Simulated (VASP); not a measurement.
# H on W(110): binding against coverage, part 5 of 10

Aim: adsorption energy and work function of H on W(110) from low coverage to a full layer.

VASP 6.6.1, plane waves and PAW; the level of theory is named at each step.

So far. Step 8 (The vacuum level with the adsorbate, coverage 1/1 …): The vacuum level lies 4.43 eV above the Fermi level at the upper face; the two faces differ by 0.53 eV, the step that the slab's dipole of -0.021 e·Å makes. Step 9 (Surface relaxation, cell 2 x 2, k-mesh 5×5×1): The run ended after 11 ionic steps, 0.143 eV below its first step, once the forces on the free atoms met EDIFFG = -0.03.

## Step 10: The vacuum level, cell 2 x 2, k-mesh 5×5×1

Level of this step: PBE; plane waves and PAW (W) (VASP).

Input file INCAR:

```
SYSTEM = W
PREC = Normal
ENCUT = 320
EDIFF = 1E-06
NELM = 120
ISMEAR = 1
SIGMA = 0.15
LREAL = Auto
ALGO = Fast
GGA = PE
NBANDS = 64
LASPH = .TRUE.
LORBIT = 11
LWAVE = .FALSE.
LCHARG = .FALSE.
KPAR = 2
NCORE = 4
IDIPOL = 3
LDIPOL = .TRUE.
DIPOL = 0.5 0.5 0.499
LVHAR = .TRUE.
LVACPOTAV = .TRUE.
```

Input file POSCAR:

```
W
1.0
    6.3441232764      0.0000000000      0.0000000000
    3.1720616382      4.4859725894      0.0000000000
    0.0000000000      0.0000000000     21.7289588841
W
16
Selective dynamics
Direct
    0.7500000000      0.5000000000      0.3451615000  F F F
    0.2500000000      0.5000000000      0.3451615000  F F F
    0.7500000000      0.0000000000      0.3451615000  F F F
    0.2500000000      0.0000000000      0.3451615000  F F F
    0.0000000000      0.0000000000      0.4483871700  F F F
    0.5000000000      0.0000000000      0.4483871700  F F F
    0.0000000000      0.5000000000      0.4483871700  F F F
    0.5000000000      0.5000000000      0.4483871700  F F F
    0.7500000000      0.5000000000      0.5519757552  T T T
    0.2500000000      0.5000000000      0.5519757552  T T T
    0.7500000000      0.0000000000      0.5519757552  T T T
    0.2500000000      0.0000000000      0.5519757552  T T T
    0.0000000000      0.0000000000      0.6509257998  T T T
    0.5000000000      0.0000000000      0.6509257998  T T T
    0.0000000000      0.5000000000      0.6509257998  T T T
    0.5000000000      0.5000000000      0.6509257998  T T T
```

Input file KPOINTS:

```
Automatic mesh
0
Gamma
5 5 1
0 0 0
```

PAW data sets: W (PBE family, release 64).

The run is started by

```
> mpirun -np 8 vasp_std
```

Log:

```text
[... set-up lines as in an earlier step ...]
 entering main loop
       N       E                     dE             d eps       ncg     rms          rms(c)
DAV:   1     0.361277423590E+03    0.36128E+03   -0.28113E+04  1152   0.823E+02
DAV:   2    -0.153044060632E+03   -0.51432E+03   -0.48490E+03  1632   0.217E+02
DAV:   3    -0.204349648846E+03   -0.51306E+02   -0.49033E+02  1392   0.676E+01
DAV:   4    -0.208643337980E+03   -0.42937E+01   -0.42248E+01  1984   0.159E+01
[...]
RMM:  26    -0.196379700593E+03   -0.11010E-04   -0.10450E-06   826   0.269E-03    0.311E-03
RMM:  27    -0.196379703782E+03   -0.31890E-05   -0.41251E-07   768   0.171E-03    0.227E-03
RMM:  28    -0.196379704686E+03   -0.90434E-06   -0.17486E-07   588   0.119E-03
 [... a notice as in an earlier step ...]

   1 F= -.19637970E+03 E0= -.19637881E+03  d E =-.267023E-02
```

Wall time 18 s (8 MPI ranks of Intel Xeon 6975P-C (Granite Rapids), shared host); peak memory 1.4 GiB; 2.3 min of CPU time.

Parts of OUTCAR (step 10):

```text
  Total      -23.3407244    -13.5932866     -7.2157277      0.0000000      0.0000000      0.0000000
  in kB      -60.4724781    -35.2182610    -18.6949183      0.0000000      0.0000000      0.0000000
  external PRESSURE =     -38.1285525 kB  Pullay stress =       0.0000000 kB

 POSITION                                       TOTAL-FORCE (eV/Angst)
 -----------------------------------------------------------------------------------
      6.34412      2.24299      7.50000        -0.000000     -0.000000      0.683739
      3.17206      2.24299      7.50000        -0.000000      0.000000      0.683739
      4.75809      0.00000      7.50000         0.000000     -0.000000      0.683739
      1.58603      0.00000      7.50000        -0.000000     -0.000000      0.683739
      0.00000      0.00000      9.74299        -0.000000      0.000000     -0.684750
      3.17206      0.00000      9.74299        -0.000000     -0.000000     -0.684750
      1.58603      2.24299      9.74299         0.000000     -0.000000     -0.684750
      4.75809      2.24299      9.74299        -0.000000      0.000000     -0.684750
      6.34412      2.24299     11.99386        -0.000000     -0.000000     -0.000847
      3.17206      2.24299     11.99386        -0.000000     -0.000000     -0.000847
      4.75809      0.00000     11.99386        -0.000000     -0.000000     -0.000847
      1.58603      0.00000     11.99386        -0.000000     -0.000000     -0.000847
      0.00000      0.00000     14.14394        -0.000000      0.000000      0.001858
      3.17206      0.00000     14.14394         0.000000     -0.000000      0.001858
      1.58603      2.24299     14.14394         0.000000     -0.000000      0.001858
      4.75809      2.24299     14.14394        -0.000000      0.000000      0.001858
 -----------------------------------------------------------------------------------
    total drift:                                0.000000     -0.000000     -0.004709

  FREE ENERGIE OF THE ION-ELECTRON SYSTEM (eV)
  ---------------------------------------------------
  free  energy   TOTEN  =      -196.3797046860 eV

  energy  without entropy=     -196.3770344566  energy(sigma->0) =     -196.37881461

[... 2 parts as in an earlier step ...]

[... 1 further part left out ...]
[key lines of the parts left out:]
E-fermi :   0.4083
```

The planar average of the electrostatic potential oscillates, so the rows of the table below give means over windows of 1 Å about each position, cut where the curve ends. Its maxima inside the range that stand out by 2 % of the span (Å: eV): 8.6: -2.54, 10.9: -2.77, 13.1: -3.56. Its minima: 7.5: -11.9, 9.7: -12.6, 12.0: -12.6, 14.1: -11.9.

Zero at the Fermi level. The planar average of the electrostatic potential by height; means over each step:

height (Å), planar average of the electrostatic potential (eV) and a bar from the least value:
```
        0        4.9 ##############################
        1        4.9 ##############################
        2        4.9 ##############################
        3        4.9 ##############################
        4        4.9 ##############################
        5        4.7 ##############################
        6        2.5 #########################
        7       -7.6 #######
        8       -8.1 ######
        9       -6.1 ##########
       10      -10.4 ##
       11       -4.7 ############
       12      -11.2 
       13       -5.2 ###########
       14      -10.4 ##
       15       -3.5 ##############
       16        3.8 ############################
       17        4.7 ##############################
       18        4.8 ##############################
       19        4.8 ##############################
       20        4.8 ##############################
       21        4.8 ##############################
```

The vacuum level lies 4.83 eV above the Fermi level at the upper face; the two faces differ by 0.12 eV, the step that the slab's dipole of -0.018 e·Å makes.

The program found no field-free point at its default tolerance, but its printed level agrees with the flat part of the planar average.

## Step 11: Relaxing the adsorbate, coverage 1/4, k-mesh 5×5×1

This step: PBE; plane waves and PAW (W, H) (VASP 6.6.1).

System of this step: HW16 (W(110)). The cell holds 17 atoms: 16 W and 1 H. Cell: a = 6.344 Å, b = 5.494 Å, c = 21.729 Å, α = 90.0°, β = 90.0°, γ = 54.7°. It derives from W. 1 H over hollow sites of a 2 x 2 cell of W(110). Vacuum lies along c.

Input file INCAR:

```
SYSTEM = HW16
PREC = Normal
ENCUT = 320
EDIFF = 1E-05
NELM = 120
ISMEAR = 1
SIGMA = 0.15
LREAL = Auto
ALGO = Fast
GGA = PE
NBANDS = 65
LASPH = .TRUE.
LORBIT = 11
LWAVE = .FALSE.
LCHARG = .FALSE.
KPAR = 2
NCORE = 4
IBRION = 2
NSW = 45
ISIF = 2
EDIFFG = -0.03
POTIM = 0.4
MAXMIX = 40
IDIPOL = 3
LDIPOL = .TRUE.
DIPOL = 0.5 0.5 0.51
```

Input file POSCAR:

```
HW16
1.0
    6.3441232764      0.0000000000      0.0000000000
    3.1720616382      4.4859725894      0.0000000000
    0.0000000000      0.0000000000     21.7289588841
W H
16 1
Selective dynamics
Direct
    0.7500000000      0.5000000000      0.3451615000  F F F
    0.2500000000      0.5000000000      0.3451615000  F F F
    0.7500000000      0.0000000000      0.3451615000  F F F
    0.2500000000      0.0000000000      0.3451615000  F F F
    0.0000000000      0.0000000000      0.4483871700  F F F
    0.5000000000      0.0000000000      0.4483871700  F F F
    0.0000000000      0.5000000000      0.4483871700  F F F
    0.5000000000      0.5000000000      0.4483871700  F F F
    0.7500000000      0.5000000000      0.5519757600  T T T
    0.2500000000      0.5000000000      0.5519757600  T T T
    0.7500000000      0.0000000000      0.5519757600  T T T
    0.2500000000      0.0000000000      0.5519757600  T T T
    0.0000000000      0.0000000000      0.6509258000  T T T
    0.5000000000      0.0000000000      0.6509258000  T T T
    0.0000000000      0.5000000000      0.6509258000  T T T
    0.5000000000      0.5000000000      0.6509258000  T T T
    0.1875000000      0.1250000000      0.6877430300  T T T
```

KPOINTS is that of step 10.

PAW data sets: W and H (PBE family, release 64).

The run is started by

```
> mpirun -np 8 vasp_std
```

Log:

```text
[banner, memory and clock lines left out]
running    8 mpi-ranks, on    1 nodes
[...]
LDA part: xc-table for (Slater+PW92), standard interpolation
 POSCAR, INCAR and KPOINTS ok, starting setup
[...]
entering main loop
       N       E                     dE             d eps       ncg     rms          rms(c)
DAV:   1     0.367435745291E+03    0.36744E+03   -0.28344E+04  1170   0.817E+02
DAV:   2    -0.155629055089E+03   -0.52306E+03   -0.48746E+03  1619   0.218E+02
DAV:   3    -0.208689483733E+03   -0.53060E+02   -0.50674E+02  1419   0.683E+01
DAV:   4    -0.212860056039E+03   -0.41706E+01   -0.40867E+01  1948   0.159E+01
[...]
RMM:  26    -0.200357762351E+03   -0.43539E-04   -0.31420E-06   706   0.455E-03    0.320E-03
RMM:  27    -0.200357778379E+03   -0.16028E-04   -0.13761E-06   583   0.367E-03    0.211E-03
RMM:  28    -0.200357785244E+03   -0.68643E-05   -0.61706E-07   402   0.266E-03
   1 F= -.20035779E+03 E0= -.20035128E+03  d E =-.200358E+03
[... from here on, the cycles between the ionic steps are left out ...]
   2 F= -.20046153E+03 E0= -.20045557E+03  d E =-.103745E+00
   3 F= -.20047039E+03 E0= -.20046467E+03  d E =-.112604E+00
   4 F= -.20049402E+03 E0= -.20048858E+03  d E =-.236304E-01
   5 F= -.20051984E+03 E0= -.20051528E+03  d E =-.494473E-01
   6 F= -.20053726E+03 E0= -.20053238E+03  d E =-.174281E-01
   7 F= -.20054719E+03 E0= -.20054182E+03  d E =-.273496E-01
   8 F= -.20055160E+03 E0= -.20054605E+03  d E =-.441530E-02
   9 F= -.20055385E+03 E0= -.20054806E+03  d E =-.666413E-02
  10 F= -.20055683E+03 E0= -.20055108E+03  d E =-.298071E-02
  11 F= -.20055753E+03 E0= -.20055180E+03  d E =-.367569E-02
  12 F= -.20055840E+03 E0= -.20055267E+03  d E =-.875224E-03
 trial-energy change:   -0.000875  1 .order   -0.000890   -0.001605   -0.000174
 step:   1.7152(harm=  1.7152)  dis= 0.00574  next Energy=  -200.558426 (dE=-0.900E-03)
 reached required accuracy - stopping structural energy minimisation
```

The job ended after 74 s (8 MPI ranks; peak memory 1.5 GiB).

OUTCAR, selected parts (step 11):

```text
  Total      -23.7142164    -14.5710139     -6.9820222      0.0000000      0.2401561      0.0000000
  in kB      -61.4401425    -37.7514127    -18.0894208      0.0000000      0.6222101      0.0000000
  external PRESSURE =     -39.0936587 kB  Pullay stress =       0.0000000 kB

 POSITION                                       TOTAL-FORCE (eV/Angst)
 -----------------------------------------------------------------------------------
      6.34412      2.24299      7.50000        -0.014279      0.004536      0.652280
      3.17206      2.24299      7.50000         0.014279      0.004536      0.652280
      4.75809      0.00000      7.50000         0.000000     -0.026923      0.695270
      1.58603      0.00000      7.50000         0.000000      0.014724      0.610838
      0.00000      0.00000      9.74299         0.006217     -0.000254     -0.635793
      3.17206      0.00000      9.74299        -0.006217     -0.000254     -0.635793
      1.58603      2.24299      9.74299         0.000000     -0.004435     -0.683369
      4.75809      2.24299      9.74299         0.000000     -0.032116     -0.681267
      6.34555      2.23731     12.00053         0.004708     -0.005207     -0.005051
      3.17063      2.23731     12.00053        -0.004708     -0.005207     -0.005051
      7.93015      4.47415     11.98951         0.000000     -0.001138      0.008359
      4.75809      4.47902     11.99265         0.000000      0.008080      0.004133
      3.15385      4.45674     14.17634        -0.003580      0.018463      0.011750
      6.36233      4.45674     14.17634         0.003580      0.018463      0.011750
[...]
-----------------------------------------------------------------------------------
    total drift:                                0.000005     -0.016504     -0.004361

  FREE ENERGIE OF THE ION-ELECTRON SYSTEM (eV)
  ---------------------------------------------------
  free  energy   TOTEN  =      -200.5584010835 eV

  energy  without entropy=     -200.5412181536  energy(sigma->0) =     -200.55267344

[... 2 parts as in an earlier step ...]

[... 2 further parts left out ...]
[key lines of the parts left out:]
E-fermi :   0.4557
```

Relaxation path:

| step | energy less that of the first step (eV) | largest force (eV/Å) |
| --- | --- | --- |
| 1 | 0.0000 | 1.1794 |
| 2 | -0.1037 | 0.7467 |
| 3 | -0.1126 | 0.5967 |
| 4 | -0.1362 | 0.5143 |
| 5 | -0.1621 | 0.6586 |
| 6 | -0.1795 | 0.4226 |
| 7 | -0.1894 | 0.2068 |
| 8 | -0.1938 | 0.1127 |
| 9 | -0.1961 | 0.1252 |
| 10 | -0.1990 | 0.0661 |
| 11 | -0.1997 | 0.0853 |
| 12 | -0.2006 | 0.0228 |

The atoms that moved most (Å):

| atom | dx | dy | dz | length |
| --- | --- | --- | --- | --- |
| H17 | 0.000 | 0.080 | 0.295 | 0.306 |
| W14 | 0.018 | -0.029 | 0.032 | 0.047 |
| W13 | -0.018 | -0.029 | 0.032 | 0.047 |
| W15 | 0.000 | 0.007 | 0.026 | 0.027 |
| W16 | 0.000 | -0.020 | 0.002 | 0.020 |
| W11 | 0.000 | -0.012 | -0.004 | 0.013 |
| W9 | 0.001 | -0.006 | 0.007 | 0.009 |
| W10 | -0.001 | -0.006 | 0.007 | 0.009 |

Final coordinates:

```xyz
17
Lattice="6.3441 0.0000 0.0000 3.1721 4.4860 0.0000 0.0000 0.0000 21.7290" Properties=species:S:1:pos:R:3
W     6.3441    2.2430    7.5000
W     3.1721    2.2430    7.5000
W     4.7581    0.0000    7.5000
W     1.5860    0.0000    7.5000
W     0.0000    0.0000    9.7430
W     3.1721    0.0000    9.7430
W     1.5860    2.2430    9.7430
W     4.7581    2.2430    9.7430
W     6.3456    2.2373   12.0005
W     3.1706    2.2373   12.0005
W     4.7581   -0.0118   11.9895
W     1.5860   -0.0070   11.9926
W    -0.0182   -0.0292   14.1763
W     3.1903   -0.0292   14.1763
W     1.5860    2.2500   14.1698
W     4.7581    2.2228   14.1462
H     1.5860    0.6412   15.2391
```

The run ended after 12 ionic steps, 0.201 eV below its first step, once the forces on the free atoms met EDIFFG = -0.03.

## Step 12: The vacuum level with the adsorbate, coverage 1/4, k-mesh 5×5×1

Input file INCAR:

```
SYSTEM = HW16
PREC = Normal
ENCUT = 320
EDIFF = 1E-06
NELM = 120
ISMEAR = 1
SIGMA = 0.15
LREAL = Auto
ALGO = Fast
GGA = PE
NBANDS = 65
LASPH = .TRUE.
LORBIT = 11
LWAVE = .FALSE.
LCHARG = .FALSE.
KPAR = 2
NCORE = 4
IDIPOL = 3
LDIPOL = .TRUE.
DIPOL = 0.5 0.5 0.511
LVHAR = .TRUE.
LVACPOTAV = .TRUE.
```

Input file POSCAR:

```
HW16
1.0
    6.3441232764      0.0000000000      0.0000000000
    3.1720616382      4.4859725894      0.0000000000
    0.0000000000      0.0000000000     21.7289588841
W H
16 1
Selective dynamics
Direct
    0.7500000000      0.5000000000      0.3451615000  F F F
    0.2500000000      0.5000000000      0.3451615000  F F F
    0.7500000000      0.0000000000      0.3451615000  F F F
    0.2500000000      0.0000000000      0.3451615000  F F F
    0.0000000000      0.0000000000      0.4483871700  F F F
    0.5000000000      0.0000000000      0.4483871700  F F F
    0.0000000000      0.5000000000      0.4483871700  F F F
    0.5000000000      0.5000000000      0.4483871700  F F F
    0.7508586867      0.4987338059      0.5522827945  T T T
    0.2504075074      0.4987338059      0.5522827945  T T T
    0.7513171827      0.9973656345      0.5517754080  T T T
    0.2507746988      0.9984506025      0.5519199615  T T T
    0.0003880168      0.9934831153      0.6524170750  T T T
    0.5061288680      0.9934831153      0.6524170750  T T T
    0.9992172501      0.5015654998      0.6521163371  T T T
    0.5022475580      0.4955048839      0.6510304737  T T T
    0.1785314270      0.1429371460      0.7013271725  T T T
```

KPOINTS is that of step 11.

The run is started by

```
> mpirun -np 8 vasp_std
```

Log:

```text
[... set-up lines as in an earlier step ...]
 entering main loop
       N       E                     dE             d eps       ncg     rms          rms(c)
DAV:   1     0.364038363960E+03    0.36404E+03   -0.28314E+04  1170   0.817E+02
DAV:   2    -0.156578252284E+03   -0.52062E+03   -0.48607E+03  1635   0.218E+02
DAV:   3    -0.208882851188E+03   -0.52305E+02   -0.50021E+02  1419   0.677E+01
DAV:   4    -0.212987621637E+03   -0.41048E+01   -0.40266E+01  1980   0.157E+01
[...]
RMM:  29    -0.200558423856E+03   -0.22287E-05   -0.27609E-07   714   0.139E-03    0.755E-04
RMM:  30    -0.200558425532E+03   -0.16761E-05   -0.45056E-07   800   0.170E-03    0.936E-04
RMM:  31    -0.200558426203E+03   -0.67083E-06   -0.15593E-07   710   0.135E-03
 [... a notice as in an earlier step ...]

   1 F= -.20055843E+03 E0= -.20055270E+03  d E =-.171869E-01
```

Elapsed: 20 s, on 8 MPI ranks; peak memory 1.4 GiB.

From OUTCAR (step 12):

```text
  Total      -23.7171490    -14.5715462     -6.9799031      0.0000000      0.2398080      0.0000000
  in kB      -61.4477404    -37.7527918    -18.0839306      0.0000000      0.6213081      0.0000000
  external PRESSURE =     -39.0948209 kB  Pullay stress =       0.0000000 kB

 POSITION                                       TOTAL-FORCE (eV/Angst)
 -----------------------------------------------------------------------------------
      6.34412      2.24299      7.50000        -0.014135      0.004540      0.652024
      3.17206      2.24299      7.50000         0.014135      0.004540      0.652024
      4.75809      0.00000      7.50000         0.000000     -0.026958      0.695150
      1.58603      0.00000      7.50000         0.000000      0.014777      0.610708
      0.00000      0.00000      9.74299         0.006207     -0.000107     -0.636322
      3.17206      0.00000      9.74299        -0.006207     -0.000107     -0.636322
      1.58603      2.24299      9.74299         0.000000     -0.004467     -0.684078
      4.75809      2.24299      9.74299         0.000000     -0.032033     -0.681436
      6.34555      2.23731     12.00053         0.003285     -0.005287     -0.003864
      3.17063      2.23731     12.00053        -0.003285     -0.005287     -0.003864
      7.93015      4.47415     11.98951         0.000000     -0.000059      0.007519
      4.75809      4.47902     11.99265         0.000000      0.006597      0.005734
      3.15385      4.45674     14.17634        -0.003800      0.018759      0.012181
      6.36233      4.45674     14.17634         0.003800      0.018759      0.012181
[...]
-----------------------------------------------------------------------------------
    total drift:                                0.000005     -0.016814     -0.001518

  FREE ENERGIE OF THE ION-ELECTRON SYSTEM (eV)
  ---------------------------------------------------
  free  energy   TOTEN  =      -200.5584262032 eV

  energy  without entropy=     -200.5412393440  energy(sigma->0) =     -200.55269725

[... 2 parts as in an earlier step ...]

[... 1 further part left out ...]
[key lines of the parts left out:]
E-fermi :   0.4567
```

At the end the adsorbate's closest contact with the slab is H-W at 1.93 Å, 1.61 Å to the side of the slab's atom, and its lowest atom lies 1.06 Å above the highest atom of the slab.

The vacuum level lies 4.76 eV above the Fermi level at the upper face; the two faces differ by 0.20 eV, the step that the slab's dipole of -0.032 e·Å makes.

VASP counts the dipole in electrons times Å, so a positive number points the physical dipole along −c.

The program found no field-free point at its default tolerance, but its printed level agrees with the flat part of the planar average.

(Part 5 of 10 ends here.)

[Lines on the potential files, build, host, timing and source positions are cut from VASP's logs without a mark.]

[Logs are printed without paths, hosts, clocks, repeated set-up lines and the standing remarks that a program may print on its own settings, such as how far it seeks lower states.]

[Hosts, paths, dates, database ids (printed as entryN), source tags and the programs' standing remarks are cut or masked in the printed files.]

[Runs that stopped without an error message from VASP are left out.]

[In band tables of VASP the shares of atoms and orbitals are scaled to a sum of 1 inside the atoms' spheres.]
